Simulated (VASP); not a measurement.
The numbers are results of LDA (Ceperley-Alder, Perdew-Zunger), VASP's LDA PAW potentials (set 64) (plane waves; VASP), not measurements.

VASP ran on this input.

### POSCAR
```
N atom
12.0
  1.0000000000   0.0000000000   0.0000000000
  0.0000000000   1.0416666667   0.0000000000
  0.0000000000   0.0000000000   1.0833333333
N
1
Cart
  0.0000000000   0.0000000000   0.0000000000
```

### KPOINTS
```
Automatic mesh
0
Gamma
1 1 1
0 0 0
```

### INCAR
```
SYSTEM = N atom
PREC = Normal; ENCUT = 520; LREAL = .FALSE.
LASPH = .TRUE.; ISYM = 0
EDIFF = 1E-6; NELM = 200; ALGO = All
ISMEAR = 0; SIGMA = 0.01
ISPIN = 2; MAGMOM = 3; NUPDOWN = 3
LWAVE = .FALSE.; LCHARG = .FALSE.; LORBIT = 10
```

POTCAR, in this order: N (LDA.64 set). Program: vasp_gam. Read from the step before: WAVECAR.

What VASP printed:

File OUTCAR:
```
 ion  position               nearest neighbor table
   1  0.000  0.000  0.000-
 Subroutine IBZKPT returns following result:
 Found      1 irreducible k-points:

 Following reciprocal coordinates:
            Coordinates               Weight
  0.000000  0.000000  0.000000      1.000000
   k-points           NKPTS =      1   k-points in BZ     NKDIM =      1   number of bands    NBANDS=      8
   number of dos      NEDOS =    301   number of ions     NIONS =      1
   total plane-waves  NPLWV = 392000
   dimension x,y,z NGX =    70 NGY =   70 NGZ =   80
   dimension x,y,z NGXF=   140 NGYF=  140 NGZF=  160
   ions per type =               1
   PREC   = normal    normal or accurate (medium, high low for compatibility)
   ISTART =      1    job   : 0-new  1-cont  2-samecut
   ICHARG =      0    charge: 1-file 2-atom 10-const
   ISPIN  =      2    spin polarized calculation?
   LNONCOLLINEAR =      F non collinear calculations
   LSORBIT =      F    spin-orbit coupling
   INIWAV =      1    electr: 0-lowe 1-rand  2-diag
   ENCUT  =  520.0 eV  38.22 Ry    6.18 a.u.  22.31 23.24 24.17*2*pi/ulx,y,z
   NELM   =    200;   NELMIN=  2; NELMDL=  0     # of ELM steps
   EDIFF  = 0.1E-05   stopping-criterion for ELM
   LREAL  =      F    real-space projection
   NLSPLINE    = F    spline interpolate recip. space projectors
   LMAXMIX     =    2 max onsite mixed and CHGCAR
   VOSKOWN=      0    Vosko Wilk Nusair interpolation
   EDIFFG = 0.1E-04   stopping-criterion for IOM
   NSW    =      0    number of steps for IOM
   NBLOCK =      1;   KBLOCK =      1    inner block; outer block
   IBRION =     -1    ionic relax: 0-MD 1-quasi-New 2-CG
   NFREE  =      0    steps in history (QN), initial steepest desc. (CG)
   ISIF   =      2    stress and relaxation
   ISYM   =      0    0-nonsym 1-usesym 2-fastsym
   TEIN   =    0.0    initial temperature
   TEBEG  =    0.0;   TEEND  =   0.0 temperature during run
   SMASS  =  -3.00    Nose mass-parameter (am)
   PSTRESS=    0.0 pullay stress
   NELECT =       5.0000    total number of electrons
   EFERMI =   0.00;   METHOD = LEGACY
   ISMEAR =     0;   SIGMA  =   0.01  broadening in eV -4-tet -1-fermi 0-gaus
   IALGO  =     58    algorithm
   LDIAG  =      T    sub-space diagonalisation (order eigenvalues)
   IMIX   =      4    mixing-type and parameters
     AMIX     =   0.40;   BMIX     =  1.00
     AMIX_MAG =   1.60;   BMIX_MAG =  1.00
     AMIN     =   0.10
   GGA     = CA    functional components
   VOSKOWN =     0    Vosko Wilk Nusair interpolation
   LHFCALC =     F    Hartree Fock is set to
   LHFONE  =     F    Hartree Fock one center treatment
   AEXX    =    0.0000 exact exchange contribution
   IVDW    =     0    specifies the selected vdW correction
   LEPSILON=     F    determine dielectric tensor
   LRPA    =     F    only Hartree local field effects (RPA)
  energy-cutoff  :      520.00
  volume of cell :     1950.00
      direct lattice vectors                 reciprocal lattice vectors
    12.000000000  0.000000000  0.000000000     0.083333333  0.000000000  0.000000000
     0.000000000 12.500000000  0.000000000     0.000000000  0.080000000  0.000000000
     0.000000000  0.000000000 13.000000000     0.000000000  0.000000000  0.076923077
 k-point     1 :   0.0000 0.0000 0.0000  plane waves:   26244
 maximum number of plane-waves:     26244
```

**OSZICAR**
```
       N       E                     dE             d eps       ncg     rms           ort
SDA:   1    -0.288697246836E+01   -0.28870E+01    0.00000E+00     8   0.134E-08   0.000E+00
SDA:   2    -0.288697246854E+01   -0.18593E-09   -0.44133E-09     8   0.574E-09  -0.786E-09
   1 F= -.28869725E+01 E0= -.28869725E+01  d E =-.392340E-16  mag=     3.0000
```

OUTCAR:
```
------------------------ aborting loop because EDIFF is reached ----------------------------------------
  FORCE on cell =-STRESS in cart. coord.  units (eV):
  Direction    XX          YY          ZZ          XY          YZ          ZX
  --------------------------------------------------------------------------------------
  Total       -0.0163946     -0.0145856     -0.0166911     -0.0000000     -0.0000000      0.0000000
  in kB       -0.0134703     -0.0119840     -0.0137139     -0.0000000     -0.0000000      0.0000000
  external PRESSURE =      -0.0130560 kB  Pullay stress =       0.0000000 kB
  volume of cell :     1950.00
      direct lattice vectors                 reciprocal lattice vectors
    12.000000000  0.000000000  0.000000000     0.083333333  0.000000000  0.000000000
     0.000000000 12.500000000  0.000000000     0.000000000  0.080000000  0.000000000
     0.000000000  0.000000000 13.000000000     0.000000000  0.000000000  0.076923077
 POSITION                                       TOTAL-FORCE (eV/Angst)
 -----------------------------------------------------------------------------------
      0.00000      0.00000      0.00000        -0.000001      0.000000      0.000000
 -----------------------------------------------------------------------------------
    total drift:                               -0.000001      0.000000      0.000000
  FREE ENERGIE OF THE ION-ELECTRON SYSTEM (eV)
  ---------------------------------------------------
  free  energy   TOTEN  =        -2.8869724685 eV

  energy  without entropy=       -2.8869724685  energy(sigma->0) =       -2.88697247

 total charge

# of ion       s       p       d       tot
------------------------------------------
    1        1.353   1.891   0.000   3.244

 magnetization (x)

# of ion       s       p       d       tot
------------------------------------------
    1        0.035   1.891   0.000   1.926
```
(Selected blocks of OUTCAR.)

File OUTCAR:
```
 val. band max:       -8.2985955362   @ k =   0.0000   0.0000   0.0000

 cond. band min:      -4.4207299397   @ k =   0.0000   0.0000   0.0000


 Fermi energy:        -8.2411919009

 spin component 1

 k-point     1 :       0.0000    0.0000    0.0000
  band No.  band energies     occupation
      1     -19.5275      1.00000
      2      -8.2987      1.00000
      3      -8.2986      1.00000
      4      -8.2986      1.00000
      5      -0.2317      0.00000
      6       0.5878      0.00000
      7       0.7435      0.00000
      8       0.8059      0.00000

 Fermi energy:       -15.2851403260

 spin component 2

 k-point     1 :       0.0000    0.0000    0.0000
  band No.  band energies     occupation
      1     -15.3493      1.00000
      2      -4.4207      0.00000
      3      -4.4207      0.00000
      4      -4.4207      0.00000
      5      -0.1224      0.00000
      6       0.7377      0.00000
      7       0.8171      0.00000
      8       0.9085      0.00000
```

The atom is in its quartet ground state, 2s²2p³ with the three p spins parallel.

The cell is a free atom in a box.
